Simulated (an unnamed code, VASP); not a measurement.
**Cross-check of W2CO2 (W2CO2 MXene monolayer) between VASP and the unnamed code**

Aim: how closely do two programs agree when they are given the same cell, functional and k mesh? The cell is taken from a series of runs on this material, whose earlier steps may have relaxed, scaled, displaced or heated it; both programs get it as it stands.

Program: the unnamed code. Level of theory: plane waves, with VASP 6.6.1 beside it; PBE with D3(BJ) and PBE, spin-orbit coupling. Results are calculated unless marked as measured.

**1. The structure**

The cell holds 5 atoms: 2 O, 2 W and 1 C. Its edges and angles: a = 3.096 Å, b = 3.096 Å, c = 22.489 Å, α = 90.0°, β = 90.0°, γ = 120.0°. Vacuum lies along c.

**2. The unnamed code: single point, PBE with D3(BJ)**

The unnamed code runs on its default PAW (the set named soft_2) files.

With cell and atoms fixed, the geometry can't cause a difference; cores, projectors, grids and the points listed under the comparison can.

Input file input.yaml:

```yaml
crystal:
  lattice:
    - [3.0962068269, 0.0, 0.0]
    - [-1.5481034134, 2.6813937674, 0.0]
    - [0.0, 0.0, 22.4889002962]
  atoms:
    - { symbol: O, position: [0.3333333333, 0.6666666667, 0.4001974255] }
    - { symbol: W, position: [0.6666666667, 0.3333333333, 0.4508538594] }
    - { symbol: C, position: [0.0, 0.0, 0.5] }
    - { symbol: W, position: [0.3333333333, 0.6666666667, 0.5491461406] }
    - { symbol: O, position: [0.6666666667, 0.3333333333, 0.5998025745] }
kpoints:
  mp_grid: { grid: [18, 18, 1] }
  band_path:
    path: [[0, 0, 0], [0.5, 0, 0], [0.33333333, 0.33333333, 0], [0, 0, 0]]
    npoints: 16
hamiltonian:
  xc: pbe
  dispersion: d3bj
scf:
  occupations: { method: fermi_dirac, width: 0.05 }
  convergence: { dr2_threshold: 1.0e-10 }
efield:
  axis: 3
  dipole_correction: true
  ramp_position: 0.97
  ramp_width: 0.06
  amplitude: 0
output:
  dos: { projected: true, e_range: [-6, 5] }
  bader: true
  write_potential: true
  write_density: true
  volumetric_format: npy
  elf: true
```

Run with:

```
$ dft run input.yaml --threads 4 --pin off --max-ram 6144MiB --backend cpu --events-out ev --progress --plain --runs-dir out
```

Numbers of over 12 decimals in the logs are rounded to 6 here.

What it wrote:

```text
Engine: dft, aarch64-unknown-linux-gnu
Pseudopotentials: kind: paw
Pseudopotential: O, paw, valence charge 6, recommended cutoff 420 eV (normal), O.paw
Pseudopotential: W, paw, valence charge 14, recommended cutoff 420 eV (normal), W.paw
Pseudopotential: C, paw, valence charge 4, recommended cutoff 420 eV (normal), C.paw
Functional definition: PBE
  parameter kappa = 0.804
  parameter beta = 0.066725
  exchange = pbe_x(kappa = kappa, mu = beta*pi^2/3)
  correlation = pbe_c(beta = beta)
Crystal: 5 atoms, lattice volume = 186.706 Å³
Basis set: ecut = 420 eV, 3615 PW (Γ)
Bands: 27, of which v1, the nominal top of the filled ones, is band 22 counted from 1 (21 counted from 0)
Symmetry: 6 space group operations
k-points: 37 of 324 (time reversal used)
Non-local potential: O, projectors of the file, l = 0: 2, l = 1: 2, l = 2: 1
Non-local potential: W, projectors of the file, l = 0: 3, l = 1: 2, l = 2: 2, l = 3: 1
Non-local potential: C, projectors of the file, l = 0: 2, l = 1: 2, l = 2: 1
PAW form: soft (Blöchl's): semilocal exchange-correlation on the pseudo side does not see the compensation charge
PAW one-centre angular grid: O, 110 points (default); XC on 64 Gauss nodes
PAW one-centre angular grid: W, 590 points (default); XC on 64 Gauss nodes
PAW one-centre angular grid: C, 110 points (default); XC on 64 Gauss nodes
Initial density: superposition of atomic densities (neutral atoms: chi_scale 0, normalization atom), corrected by the library's trained network
Initial wavefunctions: pseudopotential atomic-orbital guess
Functional: x = pbe(κ = 0.804, μ = 0.219515), c = pbe(β = 0.066725)
SCF iter   1: F=—  HF=-22155.965581 eV  |F-HF|=—  |Δ(HF+E_count)|=         —  Δρ=6.08e-3  dr2=6.86e-2  ethr=1.77e-3  p=-0.000 e·Å  D=-3.01e-15 V/Å  ΔV_dip=0.00 eV  dr2_dipole=2.02e-9  V_vac-E_F(+/−)=6.15/6.15 eV  ⟨swp⟩=10.4  Hψ=6227  notcnv=0
efield: sawtooth ramp at fractional position 0.9700 (set: `efield.ramp_position`, or a place that a band, a saddle search or an elastic batch's reference lends), width 0.0600; the density the first Hamiltonian is built on has a dipole p = -0.000 e·Å; the dipole correction subtracts the counter field D = -3.01e-15 V/Å, which shifts the + side's vacuum level by +0.00 eV against the − side's; the planar-averaged density in the ramp window peaks in size at 3.3e-6 e/Å³
preconditioner: auto → LDOS  [metal: Δε(μ)=0.009 eV  Ē_g=9.450 eV  σ=0.050 eV  W_gap=0.04  n_scr=14 (ndim 8)  ℏωp=14.4 eV  f_vac=0.689  D(μ)=1.66/eV (n_scr^D=8)  β→1.0]
SCF iter   2: F=—  HF=-22155.965731 eV  |F-HF|=—  |Δ(HF+E_count)|=   1.50e-4  Δρ=4.01e-3  dr2=2.88e-2  ethr=1.56e-4  p=-0.000 e·Å  D=-2.21e-5 V/Å  ΔV_dip=0.00 eV  dr2_dipole=6.86e-9  V_vac-E_F(+/−)=5.79/5.79 eV  ⟨swp⟩=4.0  Hψ=2923  notcnv=0
SCF iter   3: F=—  HF=-22155.959000 eV  |F-HF|=—  |Δ(HF+E_count)|=   6.73e-3  Δρ=7.71e-4  dr2=1.00e-3  ethr=6.55e-5  p=0.000 e·Å  D=3.19e-6 V/Å  ΔV_dip=-0.00 eV  dr2_dipole=3.08e-10  V_vac-E_F(+/−)=5.89/5.89 eV  ⟨swp⟩=2.4  Hψ=2003  notcnv=0
SCF iter   4: F=—  HF=-22155.958888 eV  |F-HF|=—  |Δ(HF+E_count)|=   1.12e-4  Δρ=9.71e-5  dr2=1.57e-5  ethr=2.27e-6  p=0.000 e·Å  D=2.98e-6 V/Å  ΔV_dip=-0.00 eV  dr2_dipole=9.52e-11  V_vac-E_F(+/−)=5.87/5.87 eV  ⟨swp⟩=3.1  Hψ=1978  notcnv=0
SCF iter   5: F=—  HF=-22155.958908 eV  |F-HF|=—  |Δ(HF+E_count)|=   1.93e-5  Δρ=2.76e-5  dr2=1.11e-6  ethr=3.56e-8  p=-0.000 e·Å  D=-5.78e-7 V/Å  ΔV_dip=0.00 eV  dr2_dipole=9.20e-12  V_vac-E_F(+/−)=5.86/5.86 eV  ⟨swp⟩=2.7  Hψ=2037  notcnv=0
SCF iter   6: F=—  HF=-22155.958973 eV  |F-HF|=—  |Δ(HF+E_count)|=   6.50e-5  Δρ=8.55e-6  dr2=1.86e-7  ethr=2.52e-9  p=0.000 e·Å  D=1.35e-7 V/Å  ΔV_dip=-0.00 eV  dr2_dipole=1.26e-12  V_vac-E_F(+/−)=5.86/5.86 eV  ⟨swp⟩=2.8  Hψ=1990  notcnv=0
SCF iter   7: F=—  HF=-22155.958973 eV  |F-HF|=—  |Δ(HF+E_count)|=   1.93e-7  Δρ=2.94e-6  dr2=1.65e-8  ethr=4.22e-10  p=0.000 e·Å  D=1.08e-7 V/Å  ΔV_dip=-0.00 eV  dr2_dipole=1.44e-13  V_vac-E_F(+/−)=5.86/5.86 eV  ⟨swp⟩=2.2  Hψ=1415  notcnv=0
SCF iter   8: F=—  HF=-22155.958973 eV  |F-HF|=—  |Δ(HF+E_count)|=   2.73e-8  Δρ=5.21e-7  dr2=3.79e-10  ethr=3.74e-11  p=-0.000 e·Å  D=-1.18e-8 V/Å  ΔV_dip=0.00 eV  dr2_dipole=4.18e-14  V_vac-E_F(+/−)=5.86/5.86 eV  ⟨swp⟩=2.2  Hψ=1847  notcnv=0
SCF iter   9: F=-22155.958973 eV  HF=-22155.958973 eV  |F-HF|=4.37e-11  |Δ(HF+E_count)|=  9.17e-10  Δρ=1.70e-7  dr2=5.29e-11  ethr=1.00e-12  p=0.000 e·Å  D=2.42e-8 V/Å  ΔV_dip=-0.00 eV  dr2_dipole=8.52e-14  V_vac-E_F(+/−)=5.86/5.86 eV  ⟨swp⟩=5.0  Hψ=3294  notcnv=0
SCF 1 converged in 9 iterations: F = -22155.958973 eV  dr2 = 5.29e-11
  greatest PAW one-centre occupation: 1.000 electrons in one spin orbital (limit 2), on the W atom at site 3 (counted from 0), in its partial waves of l = 0
NSCF: frozen V_eff on 49 k-points
efield: sawtooth ramp at fractional position 0.9700 (kept from the solve that this one continues, or follows in the run), width 0.0600; the density the first Hamiltonian is built on has a dipole p = 0.000 e·Å; the dipole correction subtracts the counter field D = 2.42e-8 V/Å, which shifts the + side's vacuum level by -0.00 eV against the − side's; the planar-averaged density in the ramp window peaks in size at 4.8e-6 e/Å³
WARN: The output density's exchange-correlation potential varies sharply where the density is thin. Do not read a vacuum level from v_tot or v_xc, or from such a field of the output density. On a cell that repeats whose density bears no net charge and no dipole along the vacuum's axis use v_es (v_loc + v_h of the components); under efield.dipole_correction with no amplitude use v_es + v_field, which holds any externa [...]
SCF converged after 9 iterations
Free energy (F): -22155.958973 eV
Harris-Foulkes:  -22155.958973 eV  (|F-HF|=4.37e-11)
Internal energy: -22155.946197 eV  (E = F + TS)
E sigma→0 (E₀):  -22155.952585 eV
Entropy (-TS):   -0.012776 eV (-2.555 meV/atom)
Fermi energy:    0.821283 eV
Dipole field:    D = -0.000000 V/Å  (p = -0.000000 e·Å, saw-weighted, corrected)
Work function:   Φ+ = 5.8622 eV   Φ− = 5.8622 eV
Levels:          The Fermi level and band energies are counted from a zero that moves with the ramp; work functions are not
--- Per-component energies (eV) ---
  E_band       = -961.193657
  E_kinetic    = 1343.510400
  E_local      = -48067.256867  (includes V_loc(G=0)·N_el)
  E_nonlocal   = 121.915537
  E_hartree    = 23346.980743
  E_xc         = -730.506561
  E_vxc        = -726.712319  (∫ρ·V_xc dr)
  E_paw        = -17539.066404  (= ΣΔE_a)
  E_vpaw       = -326.616453  (= ΣTr[D̂ρ^β])
  E_aug_tail   = 0.004714  (compensation charges beyond the density's cutoff)
  E_efield     = 0.000000  (sawtooth field / dipole correction)
  E_vefield    = 0.000000  (∫n·V_field dr)
  E_ewald      = 19369.642746
  E_disp       = -1.170505  (pairwise vdW)
  E_smearing   = -0.012776  (= −TS)
  E_closure    = 0.000000  (closes the sum)
  Σ components = -22155.958973   (vs F -22155.958973, Δ=0.00e0)
--- Band table (eV; the first three rows and the last of 37) ---
  k-point 0: bands = [... 18 lower, -2.0294, -2.0294, -1.7686, -1.7686, -0.0001, 1.5031, 1.5031, 2.2752, ... 1 higher]
  k-point 1: bands = [... 18 lower, -2.4414, -2.0723, -1.4664, -1.3524, 0.0348, 1.5507, 1.5525, 2.3429, ... 1 higher]
  k-point 2: bands = [... 18 lower, -2.9004, -1.9973, -1.3738, -0.8763, 0.2134, 1.6603, 1.7162, 2.5419, ... 1 higher]
  k-point 36: bands = [... 18 lower, -3.7808, -3.7808, 0.1216, 0.2228, 0.2228, 2.6773, 2.6773, 3.3686, ... 1 higher]
--- Bader charges: 5 sites ---
  site symbol  charge [e]  shift [e]
     0      O     -1.1102     0.0007
     1      W      1.9811     0.0026
     2      C     -1.7420     0.0039
     3      W      1.9812     0.0026
     4      O     -1.1101     0.0007
  estimated error of the sums over rays = 5.3e-4 e
```

Run time: 25 s. Hardware: 4 threads of Arm Neoverse V1, shared host.

Reading the cycles: dr2 is the Hartree energy of the density residual (eV), the measure of convergence; HF is the Harris–Foulkes estimate of the energy, which meets the free energy F at convergence.

**3. VASP: single point, PBE with D3(BJ)**

The same cell, functional, mesh and smearing now go to VASP, with its own data sets.

Lines of VASP's logs that name or quote its potential files are left out.

Input file INCAR:

```
SYSTEM = W2CO2
PREC = Accurate
ENCUT = 520
EDIFF = 1E-06
NELM = 120
ISMEAR = -1
SIGMA = 0.05
LREAL = .FALSE.
ALGO = Normal
GGA = PE
IVDW = 12
NBANDS = 20
LASPH = .TRUE.
LORBIT = 11
LWAVE = .FALSE.
LCHARG = .FALSE.
ISIF = 2
LDIPOL = .TRUE.
IDIPOL = 3
DIPOL = 0.5 0.5 0.5
LVHAR = .TRUE.
GGA_COMPAT = .FALSE.
NELMDL = -8
KPAR = 2
```

Input file POSCAR:

```
W2CO2
1.0
    3.0962068269      0.0000000000      0.0000000000
   -1.5481034134      2.6813937674      0.0000000000
    0.0000000000      0.0000000000     22.4889002962
O W C
2 2 1
Direct
    0.3333333333      0.6666666667      0.4001974255
    0.6666666667      0.3333333333      0.5998025745
    0.6666666667      0.3333333333      0.4508538594
    0.3333333333      0.6666666667      0.5491461406
    0.0000000000      0.0000000000      0.5000000000
```

Input file KPOINTS:

```
Automatic mesh
0
Gamma
18 18 1
0 0 0
```

PAW data sets: O, W and C (PBE family, release 64).

Run with:

```
$ mpirun -np 2 vasp_std
```

What it wrote:

```text
[banner, memory and clock lines left out]
running    2 mpi-ranks, on    1 nodes
 distrk:  each k-point on    1 cores,    2 groups
 distr:  one band on    1 cores,    1 groups

 POSCAR found type information on POSCAR O W C
 POSCAR found :  3 types and       5 ions
 LDA part: xc-table for (Slater+PW92), standard interpolation
 POSCAR, INCAR and KPOINTS ok, starting setup
 FFT: planning ... GRIDC
 FFT: planning ... GRID_SOFT
 FFT: planning ... GRID
 WAVECAR not read
 entering main loop
       N       E                     dE             d eps       ncg     rms          rms(c)
DAV:   1     0.236868628448E+03    0.23687E+03   -0.11563E+04  1480   0.112E+03
DAV:   2    -0.276380842230E+02   -0.26451E+03   -0.25504E+03  2208   0.279E+02
DAV:   3    -0.577839173930E+02   -0.30146E+02   -0.29588E+02  1796   0.105E+02
DAV:   4    -0.587318555365E+02   -0.94794E+00   -0.94036E+00  2160   0.201E+01
DAV:   5    -0.587478617842E+02   -0.16006E-01   -0.15972E-01  2064   0.226E+00
DAV:   6    -0.587483146616E+02   -0.45288E-03   -0.45262E-03  2160   0.348E-01
DAV:   7    -0.587483325611E+02   -0.17899E-04   -0.17898E-04  2020   0.587E-02
DAV:   8    -0.587483334411E+02   -0.88001E-06   -0.88001E-06  2100   0.125E-02    0.508E+01
DAV:   9    -0.500040654042E+02    0.87443E+01   -0.48843E+01  1936   0.434E+01    0.172E+01
DAV:  10    -0.497561428366E+02    0.24792E+00   -0.73538E+00  1776   0.213E+01    0.114E+01
DAV:  11    -0.493776120818E+02    0.37853E+00   -0.17055E+00  1924   0.117E+01    0.102E+00
DAV:  12    -0.493904623362E+02   -0.12850E-01   -0.21432E-01  1632   0.358E+00    0.878E-01
DAV:  13    -0.493893587117E+02    0.11036E-02   -0.79636E-03  1880   0.649E-01    0.434E-01
DAV:  14    -0.493889157122E+02    0.44300E-03   -0.12234E-02  1760   0.710E-01    0.274E-01
DAV:  15    -0.493885032694E+02    0.41244E-03   -0.22796E-03  1984   0.332E-01    0.387E-02
DAV:  16    -0.493885232014E+02   -0.19932E-04   -0.28950E-04  1660   0.102E-01    0.204E-02
DAV:  17    -0.493885424648E+02   -0.19263E-04   -0.45708E-05  2056   0.464E-02    0.977E-03
DAV:  18    -0.493885682688E+02   -0.25804E-04   -0.12045E-05  1808   0.275E-02    0.647E-03
DAV:  19    -0.493886111534E+02   -0.42885E-04   -0.48964E-06  1660   0.129E-02    0.679E-03
DAV:  20    -0.493886266837E+02   -0.15530E-04   -0.18597E-06  1320   0.983E-03    0.422E-03
DAV:  21    -0.493886345718E+02   -0.78881E-05   -0.16130E-06  1148   0.946E-03    0.413E-03
DAV:  22    -0.493886362260E+02   -0.16542E-05   -0.28561E-07   924   0.471E-03    0.205E-03
DAV:  23    -0.493886385129E+02   -0.22869E-05   -0.13958E-07   936   0.297E-03    0.812E-04
DAV:  24    -0.493886390491E+02   -0.53623E-06   -0.50646E-08   924   0.186E-03
   1 F= -.50559021E+02 E0= -.50552859E+02  d E =-.123235E-01
```

From OUTCAR (step 3):

```text
ion  position               nearest neighbor table
   1  0.333  0.667  0.400-   3 2.12   3 2.12   3 2.12
   2  0.667  0.333  0.600-   4 2.12   4 2.12   4 2.12
   3  0.667  0.333  0.451-   5 2.10   5 2.10   5 2.10   1 2.12   1 2.12   1 2.12   4 2.84   4 2.84
                             4 2.84
   4  0.333  0.667  0.549-   5 2.10   5 2.10   5 2.10   2 2.12   2 2.12   2 2.12   3 2.84   3 2.84
                             3 2.84
   5  0.000  0.000  0.500-   3 2.10   4 2.10   4 2.10   3 2.10   3 2.10   4 2.10

  LATTYP: Found a hexagonal cell.
 ALAT       =     3.0962068269
 C/A-ratio  =     7.2633714585

 Subroutine GETGRP returns: Found 12 space group operations
 (whereof 12 operations were pure point group operations)

The static configuration has the point symmetry D_3d.

 Found     37 irreducible k-points:

   k-points           NKPTS =     37   k-points in BZ     NKDIM =     37   number of bands    NBANDS=     20

   dimension x,y,z NGX =    24 NGY =   24 NGZ =  168
   dimension x,y,z NGXF=    48 NGYF=   48 NGZF=  336

   ENCUT  =  520.0 eV  38.22 Ry    6.18 a.u.   5.76  5.76 41.81*2*pi/ulx,y,z

   NELECT =      28.0000    total number of electrons

 k-points in reciprocal lattice and weights: Automatic mesh
   0.00000000  0.00000000  0.00000000       0.003
   0.05555556  0.00000000  0.00000000       0.019
   0.11111111  0.00000000  0.00000000       0.019
   0.16666667  0.00000000  0.00000000       0.019
   0.22222222  0.00000000  0.00000000       0.019
   0.27777778  0.00000000  0.00000000       0.019
   0.33333333  0.00000000  0.00000000       0.019
   0.38888889  0.00000000  0.00000000       0.019
   0.44444444  0.00000000  0.00000000       0.019
[...]
0.33333333  0.27777778  0.00000000       0.037
   0.33333333  0.33333333  0.00000000       0.006

 dipolmoment           0.000000      0.000000     -0.000000 electrons x Angstroem

 average (electrostatic) potential at core
       1 -78.4620       2 -78.4620       3 -49.5944       4 -49.5944       5 -57.9881

 E-fermi :  -2.1319

 k-point     1 :       0.0000    0.0000    0.0000
  band No.  band energies     occupation
    ...
     11      -4.8974      2.00000
     12      -4.8974      2.00000
     13      -4.7411      2.00000
     14      -4.7411      2.00000
     15      -2.9391      2.00000
     16      -1.4788      0.00000
     17      -1.4788      0.00000
     18      -0.6582      0.00000
     19      -0.0532      0.00000
     20      -0.0532      0.00000

 k-point     2 :       0.0556    0.0000    0.0000
  band No.  band energies     occupation
    ...
     11      -5.3526      2.00000
     12      -4.9353      2.00000
     13      -4.4006      2.00000
     14      -4.2831      2.00000
     15      -2.9016      2.00000
     16      -1.4300      0.00000
     17      -1.4294      0.00000
     18      -0.5926      0.00000
     19      -0.1054      0.00000
     20      -0.0326      0.00000

 k-point     3 :       0.1111    0.0000    0.0000
  band No.  band energies     occupation
    ...
     11      -5.8174      2.00000
     12      -4.8662      2.00000
     13      -4.3024      2.00000
     14      -3.8065      2.00000
     15      -2.7181      1.99998
     16      -1.3179      0.00000
     17      -1.2651      0.00000
     18      -0.3977      0.00000
     19      -0.1892      0.00000
     20       0.0178      0.00000

 Edisp (eV)   -1.17038

  Total       0.10327     0.10327    -0.03713     0.00000     0.00000    -0.00000
  in kB       0.88620     0.88620    -0.31864     0.00000     0.00000    -0.00000
  external pressure =        0.48 kB  Pullay stress =        0.00 kB

  energy-cutoff  :      520.00
  volume of cell :      186.71
      direct lattice vectors                 reciprocal lattice vectors
     3.096206827  0.000000000  0.000000000     0.322975840  0.186470188  0.000000000
    -1.548103413  2.681393767  0.000000000     0.000000000  0.372940376  0.000000000
     0.000000000  0.000000000 22.488900296     0.000000000  0.000000000  0.044466381

 POSITION                                       TOTAL-FORCE (eV/Angst)
 -----------------------------------------------------------------------------------
     -0.00000      1.78760      9.00000        -0.000000     -0.000000     -0.025906
      1.54810      0.89380     13.48890         0.000000      0.000000      0.025906
      1.54810      0.89380     10.13921         0.000000      0.000000      0.036690
     -0.00000      1.78760     12.34969         0.000000      0.000000     -0.036690
      0.00000      0.00000     11.24445         0.000000      0.000000     -0.000000
 -----------------------------------------------------------------------------------
    total drift:                                0.000000     -0.000000      0.000000

  FREE ENERGIE OF THE ION-ELECTRON SYSTEM (eV)
  ---------------------------------------------------
  free  energy   TOTEN  =       -50.5590208715 eV

  energy  without entropy=      -50.5466974150  energy(sigma->0) =      -50.55285914

 vacuum level on the upper side and lower side of the slab         3.828         3.828

 total charge
# of ion       s       p       d       tot
------------------------------------------
    1        1.571   3.410   0.000   4.981
    2        1.571   3.410   0.000   4.981
    3        0.581   0.815   4.245   5.641
    4        0.581   0.815   4.245   5.641
    5        0.880   1.676   0.000   2.555
--------------------------------------------------
tot          5.184  10.126   8.490  23.799

[... 3 further parts left out ...]
```

This run has no spin polarisation, so a moment on W, if there is one, isn't seen. The data set W keeps the semicore shell frozen, which is cheaper and a little less accurate.

**4. Side by side**

Known differences besides the potentials themselves: the data sets hold 44 valence electrons in the unnamed code (on its default PAW (the set named soft_2) files) and 28 in VASP; the cutoff is 420 eV in the unnamed code and 520 eV in VASP. Total energies have different zeros and are not compared.

Both answers:

| quantity | unnamed code | VASP | difference |
| --- | --- | --- | --- |
| work function, lower of the two faces (eV) | 5.86 | 5.96 | -0.10 |
| work function, higher of the two faces (eV) | 5.86 | 5.96 | -0.10 |

Where the cell holds vacuum, a pressure given here is an average over it and none of the material.

(Part 1 of 2 ends here.)

[Lines on the potential files, build, host, timing and source positions are cut from VASP's logs without a mark.]

[Logs are printed without paths, hosts, clocks, repeated set-up lines and the standing remarks that a program may print on its own settings, such as how far it seeks lower states.]

[Hosts, paths, dates, database ids (printed as entryN), source tags and the programs' standing remarks are cut or masked in the printed files.]

[VASP runs that did not converge can be left out without a line of their own.]
